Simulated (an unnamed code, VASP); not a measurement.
**CaO: VASP beside the unnamed code**

Aim: how closely do two programs agree when they are given the same cell, functional and k mesh? The cell is taken from a series of runs on this material, whose earlier steps may have relaxed, scaled, displaced or heated it; both programs get it as it stands.

Main program and level: unnamed code; plane waves, with VASP 6.6.1 beside it; HSE06.

**1. The structure**

The structure is cubic, space group Fm-3m (No. 225). The conventional cell has a = 4.767 Å, b = 4.767 Å, c = 4.767 Å, α = 90.00°, β = 90.00°, γ = 90.00°. Ca has 6 O at 2.38 Å nearest. Nearest to O lie 6 Ca at 2.38 Å. Farther neighbours and most contacts between anions are not listed.

As a file:

```xyz
2
Lattice="0.0000 2.3834 2.3834 2.3834 0.0000 2.3834 2.3834 2.3834 0.0000" Properties=species:S:1:pos:R:3 pbc="T T T"
Ca    0.0000    0.0000    0.0000
O     2.3834    2.3834    2.3834
```

**2. VASP: single point, HSE06**

With cell and atoms fixed, the geometry can't cause a difference; cores, projectors, grids and the points listed under the comparison can.

Lines of VASP's logs that name or quote its potential files are left out.

The run reads the wave functions of an earlier VASP run, which isn't shown here.

Input file INCAR:

```
SYSTEM = CaO
PREC = Accurate
ENCUT = 520
EDIFF = 1E-06
NELM = 100
ISMEAR = -1
SIGMA = 0.02
LREAL = .FALSE.
ALGO = Normal
LHFCALC = .TRUE.
AEXX = 0.25
GGA = PE
HFSCREEN = 0.208
LASPH = .TRUE.
NBANDS = 14
PRECFOCK = Fast
LORBIT = 11
LWAVE = .FALSE.
LCHARG = .FALSE.
KPAR = 8
ISIF = 2
```

Input file POSCAR:

```
CaO
1.0
    0.0000000000      2.3833807790      2.3833807790
    2.3833807790      0.0000000000      2.3833807790
    2.3833807790      2.3833807790      0.0000000000
Ca O
1 1
Direct
    0.0000000000      0.0000000000      0.0000000000
    0.5000000000      0.5000000000      0.5000000000
```

Input file KPOINTS:

```
Automatic mesh
0
Gamma
7 7 7
0 0 0
```

Potentials, in the order of the species: Ca_sv and O (PBE family, release 64).

Run with:

```bash
> mpirun -np 8 vasp_std
```

Numbers of over 12 decimals in the logs are rounded to 6 here.

Log:

```text
[banner, memory and clock lines left out]
running    8 mpi-ranks, on    1 nodes
 distrk:  each k-point on    1 cores,    8 groups
 distr:  one band on    1 cores,    1 groups

 POSCAR found type information on POSCAR CaO
 POSCAR found :  2 types and       2 ions
|                                                                             |
|           W    W    AA    RRRRR   N    N  II  N    N   GGGG   !!!           |
|           W    W   A  A   R    R  NN   N  II  NN   N  G    G  !!!           |
|           W    W  A    A  R    R  N N  N  II  N N  N  G       !!!           |
|           W WW W  AAAAAA  RRRRR   N  N N  II  N  N N  G  GGG   !            |
|           WW  WW  A    A  R   R   N   NN  II  N   NN  G    G                |
|           W    W  A    A  R    R  N    N  II  N    N   GGGG   !!!           |
|                                                                             |
|     For optimal performance we recommend to set                             |
|       NCORE = 2 up to number-of-cores-per-socket                            |
|     NCORE specifies how many cores store one orbital (NPAR=cpu/NCORE).      |
|     This setting can greatly improve the performance of VASP for DFT.       |
|     The default, NCORE=1 might be grossly inefficient on modern             |
|     multi-core architectures or massively parallel machines. Do your        |
|     Unfortunately you need to use the default for GW and RPA                |
|     calculations (for HF NCORE is supported but not extensively tested      |
|     yet).                                                                   |
|                                                                             |

 LDA part: xc-table for (Slater+PW92), standard interpolation
 found WAVECAR, reading the header
 POSCAR, INCAR and KPOINTS ok, starting setup
 FFT: planning ... GRIDC
 FFT: planning ... GRID_SOFT
 FFT: planning ... GRID
 reading WAVECAR
 the WAVECAR file was read successfully
 initial charge from wavefunction
 entering main loop
       N       E                     dE             d eps       ncg     rms          rms(c)
DAV:   1    -0.148780802588E+02   -0.14878E+02   -0.23098E-01   560   0.615E+00    0.561E-01
DAV:   2    -0.148719327159E+02    0.61475E-02   -0.31774E-02   662   0.207E+00    0.298E-01
DAV:   3    -0.148714718984E+02    0.46082E-03   -0.41681E-03   620   0.719E-01    0.243E-01
DAV:   4    -0.148708590972E+02    0.61280E-03   -0.72118E-04   724   0.267E-01    0.123E-01
DAV:   5    -0.148707031792E+02    0.15592E-03   -0.29302E-04   620   0.144E-01    0.557E-02
DAV:   6    -0.148706520140E+02    0.51165E-04   -0.20188E-05   734   0.626E-02    0.332E-02
DAV:   7    -0.148706363202E+02    0.15694E-04   -0.73224E-06   738   0.329E-02    0.214E-02
DAV:   8    -0.148706323299E+02    0.39903E-05   -0.28137E-06   674   0.185E-02    0.126E-02
DAV:   9    -0.148706312932E+02    0.10367E-05   -0.99668E-07   340   0.103E-02    0.703E-03
DAV:  10    -0.148706311472E+02    0.14599E-06   -0.38912E-07   334   0.659E-03
   1 F= -.14870631E+02 E0= -.14870631E+02  d E =-.713185E-12
```

OUTCAR, selected parts (step 2):

```text
ion  position               nearest neighbor table
   1  0.000  0.000  0.000-   2 2.38   2 2.38   2 2.38   2 2.38   2 2.38   2 2.38
   2  0.500  0.500  0.500-   1 2.38   1 2.38   1 2.38   1 2.38   1 2.38   1 2.38

  LATTYP: Found a face centered cubic cell.
 ALAT       =     4.7667615580

 Subroutine GETGRP returns: Found 48 space group operations
 (whereof 48 operations were pure point group operations)

The static configuration has the point symmetry O_h .

 Found     20 irreducible k-points:

   k-points           NKPTS =     20   k-points in BZ     NKDIM =    343   number of bands    NBANDS=     14

   dimension x,y,z NGX =    28 NGY =   28 NGZ =   28
   dimension x,y,z NGXF=    56 NGYF=   56 NGZF=   56

   ENCUT  =  520.0 eV  38.22 Ry    6.18 a.u.   6.27  6.27  6.27*2*pi/ulx,y,z

   NELECT =      16.0000    total number of electrons

 k-points in reciprocal lattice and weights: Automatic mesh
   0.00000000  0.00000000  0.00000000       0.003
   0.14285714  0.00000000  0.00000000       0.023
   0.28571429  0.00000000  0.00000000       0.023
   0.42857143  0.00000000  0.00000000       0.023
   0.14285714  0.14285714  0.00000000       0.017
   0.28571429  0.14285714  0.00000000       0.070
   0.42857143  0.14285714  0.00000000       0.070
  -0.42857143  0.14285714  0.00000000       0.070
  -0.28571429  0.14285714  0.00000000       0.070
[...]
-0.42857143  0.42857143  0.14285714       0.070
  -0.28571429  0.42857143  0.14285714       0.070

  exchange ACFDT corr.  =         0.00000000  see jH, gK, PRB 81, 115126

 average (electrostatic) potential at core
       1 -38.7902       2 -63.7249

 E-fermi :   1.8905

 k-point     1 :       0.0000    0.0000    0.0000
  band No.  band energies     occupation
    ...
      4     -17.9261      2.00000
      5     -15.6634      2.00000
      6       1.4266      2.00000
      7       1.4266      2.00000
      8       1.4266      2.00000
      9       7.8685      0.00000
     10       9.6810      0.00000
     11       9.6810      0.00000
     12       9.6810      0.00000
     13      11.3531      0.00000
    ...

 k-point     2 :       0.1429    0.0000    0.0000
  band No.  band energies     occupation
    ...
      4     -17.9362      2.00000
      5     -15.2699      2.00000
      6       0.7262      2.00000
      7       1.1398      2.00000
      8       1.1398      2.00000
      9       8.7686      0.00000
     10       9.6019      0.00000
     11      10.0696      0.00000
     12      10.0696      0.00000
     13      11.8849      0.00000
    ...

 k-point     3 :       0.2857    0.0000    0.0000
  band No.  band energies     occupation
    ...
      4     -17.9588      2.00000
      5     -14.6141      2.00000
      6      -0.5156      2.00000
      7       0.5700      2.00000
      8       0.5700      2.00000
      9       9.7396      0.00000
     10      10.5747      0.00000
     11      11.0556      0.00000
     12      11.0556      0.00000
     13      13.1125      0.00000
    ...

  Total        0.5324411      0.5324411      0.5324411     -0.0000000     -0.0000000      0.0000000
  in kB       31.5044479     31.5044479     31.5044479     -0.0000000     -0.0000000      0.0000000
  external PRESSURE =      31.5044479 kB  Pullay stress =       0.0000000 kB

  energy-cutoff  :      520.00
  volume of cell :       27.08
      direct lattice vectors                 reciprocal lattice vectors
     0.000000000  2.383380779  2.383380779    -0.209786034  0.209786034  0.209786034
     2.383380779  0.000000000  2.383380779     0.209786034 -0.209786034  0.209786034
     2.383380779  2.383380779  0.000000000     0.209786034  0.209786034 -0.209786034

 POSITION                                       TOTAL-FORCE (eV/Angst)
 -----------------------------------------------------------------------------------
      0.00000      0.00000      0.00000         0.000000      0.000000     -0.000000
      2.38338      2.38338      2.38338        -0.000000     -0.000000      0.000000
 -----------------------------------------------------------------------------------
    total drift:                               -0.000000     -0.000000     -0.000000

  FREE ENERGIE OF THE ION-ELECTRON SYSTEM (eV)
  ---------------------------------------------------
  free  energy   TOTEN  =       -14.8706311472 eV

  energy  without entropy=      -14.8706311472  energy(sigma->0) =      -14.87063115

 total charge
# of ion       s       p       d       tot
------------------------------------------
    1        2.039   5.891   0.271   8.201
    2        1.553   3.498   0.000   5.051
--------------------------------------------------
tot          3.592   9.390   0.271  13.253

[... 3 further parts left out ...]
```

The run ends at a pressure of 3.15 GPa.

**3. The unnamed code: single point, HSE06**

The unnamed code runs on its PAW soft_1 files.

The same cell, functional, mesh and smearing now go to the unnamed code.

Input file input.yaml:

```yaml
crystal:
  lattice:
    - [0.0, 2.383380779, 2.383380779]
    - [2.383380779, 0.0, 2.383380779]
    - [2.383380779, 2.383380779, 0.0]
  atoms:
    - { symbol: Ca, position: [0.0, 0.0, 0.0] }
    - { symbol: O, position: [0.5, 0.5, 0.5] }
kpoints:
  mp_grid: { grid: [7, 7, 7] }
scf:
  occupations: { method: fermi_dirac, width: 0.02 }
hamiltonian:
  xc: hse06
  pseudopotentials: { kind: paw, paw: { folder: soft_1 } }
basis:
  ecutwfc: 600
output:
  forces: true
  stress: true
  write_density: true
  write_potential: true
  elf: true
  volumetric_format: npy
```

Run with:

```bash
> dft run input.yaml --threads 8 --pin off --max-ram 18432MiB --backend cpu --events-out ev --progress --plain --runs-dir out
```

Log:

```text
Warning: output.stress: scf.convergence.dr2_threshold = 1e-7 eV (the SCF's general default) is looser than the 2e-10 eV advised for a printed stress (1e-10 eV for each atom of the cell: 2). What an SCF threshold leaves in a stress goes as its square root, and in the free energy as the threshold itself, and one threshold admits the most on a small cell: [figures from the program's tests cut] Set scf.convergence.dr2_threshold to 2e-10 eV or tighter. The threshold is an SCF's pass mark: one that does not reach it within its budget of iterations ends unconverged, or closes short of it on a stop that the run arms, and scf.convergence.dr2_threshold's page says what that costs each kind of run
Warning: output.stress: scf.exx.energy_threshold = 1e-6 eV is looser than the 2e-8 eV advised for a stress under a hybrid functional (1e-8 eV for each atom of the cell: 2). Every SCF of the exchange loop can meet its threshold on dr2 while the loop round them stops early: no threshold on dr2 bounds what that leaves in the stress. Set scf.exx.energy_threshold to 2e-8 eV or tighter. The threshold is the loop's pass mark: a loop that does not reach it within its budget of cycles ends unconverged, and scf.exx.energy_threshold's page has the law
Engine: dft, aarch64-unknown-linux-gnu
Pseudopotentials: kind: paw
Pseudopotential: Ca, paw, valence charge 10, recommended cutoff 420 eV (normal), soft_1/Ca.paw
Pseudopotential: O, paw, valence charge 6, recommended cutoff 420 eV (normal), soft_1/O.paw
Functional definition: HSE06
  parameter a = 0.25
  parameter omega = 0.11/bohr
  exchange = pbe_x - a*pbe_x_sr(omega) + a*exact_x_sr(omega)
  correlation = pbe_c
Crystal: 2 atoms, lattice volume = 27.078 Å³
Basis set: ecut = 600 eV, 893 PW (Γ), exchange–correlation on 54×54×54 points (8 copies of the dense FFT grid, shifted against one another)
Bands: 12, of which v1, the nominal top of the filled ones, is band 8 counted from 1 (7 counted from 0)
Symmetry: 48 space group operations
Space group: Fm-3m (ITA 225), of the structure as read, at distance tolerance 3.0e-5 Å
k-points: 20 of 343
Non-local potential: Ca, projectors of the file, l = 0: 3, l = 1: 2, l = 2: 2
Non-local potential: O, projectors of the file, l = 0: 2, l = 1: 2, l = 2: 1
PAW form: soft (Blöchl's): semilocal exchange-correlation on the pseudo side does not see the compensation charge
PAW frozen core: Ca, regenerated for the run's functional, and the local potential with it (the file was generated under x = pbe(κ = 0.804, μ = 0.219515), c = pbe(β = 0.066725))
PAW frozen core: O, regenerated for the run's functional, and the local potential with it (the file was generated under x = pbe(κ = 0.804, μ = 0.219515), c = pbe(β = 0.066725))
PAW one-centre angular grid: Ca, 110 points (default); XC on 64 Gauss nodes
PAW one-centre angular grid: O, 110 points (default); XC on 96 Gauss nodes
Initial density: superposition of atomic densities (chi_scale 0.1, normalization cell, long waves kept (reshape's long-wave potential 0.00 eV rms))
Initial wavefunctions: pseudopotential atomic-orbital guess
Functional: x = pbe(κ = 0.804, μ = 0.219515), c = pbe(β = 0.066725), warm-up for x = pbe(κ = 0.804, μ = 0.219515) + 0.25 (exact − pbe) at short range (hse, ω = 0.207870 Å⁻¹), c = pbe(β = 0.066725); HSE06 as pw.x's `hse` composes it (authors' and Libxc's form: `xc: wpbeh`)
SCF iter   1: F=—  HF=-2388.275519 eV  |F-HF|=—  |Δ(HF+E_count)|=         —  Δρ=1.00e-1  dr2=2.50e0  ethr=1.00e-1  ⟨swp⟩=6.4  Hψ=911  notcnv=0
preconditioner: auto → none  [insulator: Δε(μ)=2.111 eV  Ē_g=17.779 eV  σ=0.020 eV  W_gap=1.00  n_scr=8 (ndim 8)  ℏωp=26.7 eV  f_vac=0.000  D(μ)=0.00/eV (n_scr^D=0)]
iter 2 solved again at ethr=6.93e-4 eV; its pass at ethr=1.56e-2 eV (dr2=1.11e-1 eV) is discarded
SCF iter   2: F=—  HF=-2387.680924 eV  |F-HF|=—  |Δ(HF+E_count)|=   5.95e-1  Δρ=2.08e-2  dr2=1.13e-1  ethr=6.93e-4  ⟨swp⟩=3.8  Hψ=1228  notcnv=1  defer=5
SCF iter   3: F=—  HF=-2387.701896 eV  |F-HF|=—  |Δ(HF+E_count)|=   2.10e-2  Δρ=1.04e-2  dr2=2.60e-2  ethr=6.93e-4  ⟨swp⟩=2.5  Hψ=491  notcnv=0  defer=4
SCF iter   4: F=-2387.718018 eV  HF=-2387.718023 eV  |F-HF|=5.06e-6  |Δ(HF+E_count)|=   1.61e-2  Δρ=1.20e-3  dr2=2.30e-4  ethr=1.62e-4  ⟨swp⟩=4.4  Hψ=659  notcnv=0  defer=6
SCF 1 stopped early in 4 iterations: F = -2387.718018 eV  dr2 = 2.30e-4
  greatest PAW one-centre occupation: 0.995 electrons in one spin orbital (limit 2), on the Ca atom at site 0 (counted from 0), in its partial waves of l = 0
Initial density: handed on by an earlier stage of this run
Initial wavefunctions: those handed on with the density
Functional: x = pbe(κ = 0.804, μ = 0.219515) + 0.25 (exact − pbe) at short range (hse, ω = 0.207870 Å⁻¹), c = pbe(β = 0.066725); HSE06 as pw.x's `hse` composes it (authors' and Libxc's form: `xc: wpbeh`)
Exchange kernel: α = 0.2500, screened, ω = 0.2079 Å⁻¹, Wigner–Seitz truncation, v(0) = 1046.5508 eV·Å³, q-mesh 7×7×7, nearest image of the exchange supercell L = 23.59 Å, pair-density grid 18×18×18, without the augmentation charges, whose exchange is taken in its separable form by FFT convolution over the k-point mesh (sized by the pseudopotential files, 24×24×24 at the most), smooth part of the exact exchange by density-matrix convolution
Frozen-core exchange: fock
SCF iter   1: F=—  HF=-2388.312985 eV  |F-HF|=—  |Δ(HF+E_count)|=         —  Δρ=8.92e-3  dr2=3.57e-2  ethr=1.44e-5  ⟨swp⟩=7.2  Hψ=1083  notcnv=0
preconditioner: auto → none  [insulator: Δε(μ)=5.598 eV  Ē_g=21.026 eV  σ=0.020 eV  W_gap=1.00  n_scr=8 (ndim 8)  ℏωp=26.7 eV  f_vac=0.000  D(μ)=0.00/eV (n_scr^D=0)]
SCF iter   2: F=—  HF=-2388.302873 eV  |F-HF|=—  |Δ(HF+E_count)|=   1.01e-2  Δρ=3.33e-3  dr2=2.93e-3  ethr=1.44e-5  ⟨swp⟩=4.7  Hψ=858  notcnv=0
SCF iter   3: F=—  HF=-2388.308749 eV  |F-HF|=—  |Δ(HF+E_count)|=   5.88e-3  Δρ=7.87e-4  dr2=6.58e-5  ethr=1.33e-5  ⟨swp⟩=4.4  Hψ=676  notcnv=0  defer=2
SCF iter   4: F=—  HF=-2388.308805 eV  |F-HF|=—  |Δ(HF+E_count)|=   5.66e-5  Δρ=3.79e-4  dr2=2.96e-5  ethr=3.83e-7  ⟨swp⟩=4.2  Hψ=629  notcnv=0  defer=1
SCF iter   5: F=-2388.308797 eV  HF=-2388.308797 eV  |F-HF|=8.12e-8  |Δ(HF+E_count)|=   8.08e-6  Δρ=3.90e-5  dr2=6.69e-7  ethr=1.83e-7  ⟨swp⟩=3.2  Hψ=467  notcnv=0
SCF 2 stopped early in 5 iterations: F = -2388.308797 eV  dr2 = 6.69e-7
  greatest PAW one-centre occupation: 0.996 electrons in one spin orbital (limit 2), on the Ca atom at site 0 (counted from 0), in its partial waves of l = 0
hybrid outer 1: dexx = +7.867e-3 eV, tail = 8.53e-6 eV
Exchange kernel: α = 0.2500, screened, ω = 0.2079 Å⁻¹, Wigner–Seitz truncation, v(0) = 1046.5508 eV·Å³, q-mesh 7×7×7, nearest image of the exchange supercell L = 23.59 Å, pair-density grid 18×18×18, without the augmentation charges, whose exchange is taken in its separable form by FFT convolution over the k-point mesh (sized by the pseudopotential files, 24×24×24 at the most), smooth part of the exact exchange by density-matrix convolution
Frozen-core exchange: fock
SCF iter   1: F=—  HF=-2388.308771 eV  |F-HF|=—  |Δ(HF+E_count)|=         —  Δρ=3.48e-5  dr2=1.09e-7  ethr=2.67e-7  ⟨swp⟩=5.8  Hψ=684  notcnv=0
preconditioner: auto → none  [insulator: Δε(μ)=5.412 eV  Ē_g=20.945 eV  σ=0.020 eV  W_gap=1.00  n_scr=8 (ndim 8)  ℏωp=26.7 eV  f_vac=0.000  D(μ)=0.00/eV (n_scr^D=0)]
SCF iter   2: F=—  HF=-2388.308771 eV  |F-HF|=—  |Δ(HF+E_count)|=   8.36e-8  Δρ=1.56e-5  dr2=2.65e-8  ethr=6.00e-10  ⟨swp⟩=4.2  Hψ=622  notcnv=0
SCF iter   3: F=-2388.308771 eV  HF=-2388.308771 eV  |F-HF|=2.05e-9  |Δ(HF+E_count)|=   7.26e-9  Δρ=4.38e-6  dr2=7.79e-9  ethr=1.28e-10  ⟨swp⟩=3.4  Hψ=503  notcnv=0
SCF 3 converged in 3 iterations: F = -2388.308771 eV  dr2 = 7.79e-9
  Residual-converged pass: ⟨swp⟩=3.0  Hψ=511  notcnv=0  max |occ|·‖R‖ = 2.4e-6 eV (tolerance 2.4e-6 eV)  dr2=8.08e-9  dr2_onsite=3.10e-10  max |Δocc| = 0.0e0
hybrid outer 2: dexx = +1.041e-7 eV, tail = 1.76e-8 eV, Δε = 1.66e-3 eV (about 8.93e-5 eV left of the loop's levels)
hybrid SCF converged: 2 outer / 8 inner (+4 warm-up), last move |dexx| = 1.04e-7 eV, tail = 1.76e-8 eV
Stability not checked: this state was not tested for a lower state beside it, because the functional holds exact exchange (a hybrid, or Hartree-Fock), whose exchange loop this test does not read (fock_operator; see scf.lower_state_search)
Free energy (F): -2388.308772 eV
Frozen-core exchange: fock
Harris-Foulkes:  -2388.308772 eV  (|F-HF|=2.05e-9)
Internal energy: -2388.308772 eV  (E = F + TS)
E sigma→0 (E₀):  -2388.308772 eV
Fermi energy:    9.607502 eV
--- Per-component energies (eV) ---
  E_band       = -127.865578
  E_kinetic    = 427.321600
  E_local      = -877.837198  (includes V_loc(G=0)·N_el)
  E_nonlocal   = 140.901391
  E_hartree    = 291.527958
  E_xc         = -161.767779
  E_vxc        = -201.336724  (∫ρ·V_xc dr)
  E_exx        = -48.392664  (= α·E_x^exact, valence–valence)
  E_paw        = -1020.557994  (= ΣΔE_a)
  E_vpaw       = -103.186331  (= ΣTr[D̂ρ^β])
  E_aug_tail   = 0.000187  (compensation charges beyond the density's cutoff)
  E_ewald      = -1139.325385
  E_core_change = -0.178885  (= ΣΔE_core)
  E_smearing   = -0.000000  (= −TS)
  E_closure    = -0.000003  (closes the sum)
  Σ components = -2388.308772   (vs F -2388.308772, Δ=4.55e-13)
--- Forces (eV/Å), atoms counted from 1 ---
  atom   1  Ca     0.00000000    -0.00000000    -0.00000000
  atom   2  O      0.00000000    -0.00000000     0.00000000
  max |Σ_I F_I| component: 1.82e-29 eV/Å
--- Stress (GPa, compression-positive) ---
        2.334110       0.000000      -0.000000
       -0.000000       2.334110      -0.000000
       -0.000000       0.000000       2.334110
  P = ⅓ Tr σ = 2.3341 GPa (23.341 kbar)
--- Band table (eV; the first three rows and the last of 20) ---
  k-point 0: bands = ["-33.1802", "-12.4483", "-12.4483", "-12.4483", "-10.1614", "6.9081", "6.9081", "6.9081", "13.3750", "15.1681"]
  k-point 1: bands = ["-33.1582", "-12.8188", "-12.4583", "-12.4583", "-9.7740", "6.2130", "6.6240", "6.6240", "14.2712", "15.0876"]
  k-point 2: bands = ["-33.1083", "-13.4255", "-12.4804", "-12.4804", "-9.1253", "4.9787", "6.0587", "6.0587", "15.2237", "16.0715"]
  k-point 19: bands = ["-33.0285", "-13.1786", "-12.9536", "-12.7308", "-9.3222", "5.3438", "5.6911", "5.8734", "14.7106", "15.8843"]
  guard bands above this table: 2 of the run's 12 bands. The solve was not asked for them (output.publish_guard_bands: true or output.eigenvalues: true publishes all)
```

Together with a second run for the bands (not shown), it took 2.8 min on 8 threads of Arm Neoverse V1, shared host.

The run ends at a pressure of 2.33 GPa.

**4. Side by side**

Known differences besides the potentials themselves: exact exchange at q = 0 is treated differently, which shows on coarse meshes; VASP keeps PBE cores, the unnamed code makes them for the functional; the cutoff is 600 eV in the unnamed code and 520 eV in VASP; VASP takes a coarser grid for exact exchange (PRECFOCK = Fast). Total energies have different zeros and are not compared.

Compared:

```csv
quantity,unnamed code,VASP,difference
pressure (GPa),2.33,3.15,-0.82
gap on the k mesh (eV),5.413,5.396,+0.017
```

A gap on the mesh is an upper bound, since the band edges may lie between its points.

**5. Summary of results**

```
difference in gap on the k mesh (single point, HSE06) : 0.017 eV
difference in pressure (single point, HSE06)          : -0.82 GPa
```

In words: The difference in pressure is -0.82 GPa (single point, HSE06), within the 1 GPa picked in this series as the mark of a large difference. How closely two codes agree says nothing of how well the functional describes the real material.

[Lines on the potential files, build, host, timing and source positions are cut from VASP's logs without a mark.]

[Logs are printed without paths, hosts, clocks, repeated set-up lines and the standing remarks that a program may print on its own settings, such as how far it seeks lower states.]

[Hosts, paths, dates, database ids (printed as entryN), source tags and the programs' standing remarks are cut or masked in the printed files.]

[VASP runs that did not converge can be left out without a line of their own.]
